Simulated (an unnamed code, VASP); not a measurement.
## SiF in VASP and in the unnamed code

```xyz
2
Lattice="3.0286 0.0000 0.0000 0.0000 3.0286 0.0000 0.0000 0.0000 3.0286" Properties=species:S:1:pos:R:3 pbc="T T T"
Si    1.5143    1.5143    1.5143
F     0.0000    0.0000    0.0000
```

The cell was built by a generator and needn't be a form met in nature.

Alike in both runs: task relaxation of cell and atoms; functional PBEsol; k mesh 9 × 9 × 9; occupations fermi-dirac, width 0.05 eV; no spin polarisation.

|  | VASP | unnamed code |
| --- | --- | --- |
| version | VASP 6.6.1 | unnamed code |
| potentials or method | VASP PAW PBE potentials, release 64 (Si, F) | unnamed-code PAW |
| plane-wave cutoff (eV) | 600 | 420 |
| valence electrons in the cell | 11 | 11 |

```tsv
	VASP	unnamed code	unnamed code less VASP
gap on the k mesh at the Fermi level, each at its own relaxed structure (eV)	none	none	-
relaxed volume (Å³/atom)	13.24	13.26	+0.022
relaxed cell length with the largest relative difference (Å)	2.980	2.982	+0.0016
energy change over the relaxation (meV/atom)	-8	-7	+0.9
```

A gap of «none» marks a metal or a gap that the smearing closes.

Caveats: an odd number of electrons without spin polarisation forces a metal; a magnetic or distorted state may lie lower; the PAW data sets were made with another functional, which shifts forces and pressure a little (VASP); the plane-wave basis is chosen anew once the cell has moved, so the energies of steps on either side of that aren't comparable (unnamed code); the pressure holds a Pulay correction of +0.5 GPa for the finite cutoff (unnamed code); the PAW data sets come from PBE, with cores solved anew for the run's functional, which leaves a small shift of forces and pressure (unnamed code).

How long it took:

|  | VASP | unnamed code |
| --- | --- | --- |
| wall time | not given | 3 s |
| run on | 1 core | 2 threads |
| processor | Intel Xeon Platinum 8259CL (Skylake/Cascade Lake) | Intel Xeon Platinum 8375C (Ice Lake) |
| launch command | `mpirun -np 1 vasp_std > vasp.out` | `dft run input.yaml --threads 2 --pin off --max-ram 5632MiB --backend cpu --events-out ev --progress --plain --runs-dir out` |

Each run was timed once on a shared host, so it is rough. The unnamed code's time covers its whole relaxation, of 7 steps. The unnamed code was a development build.
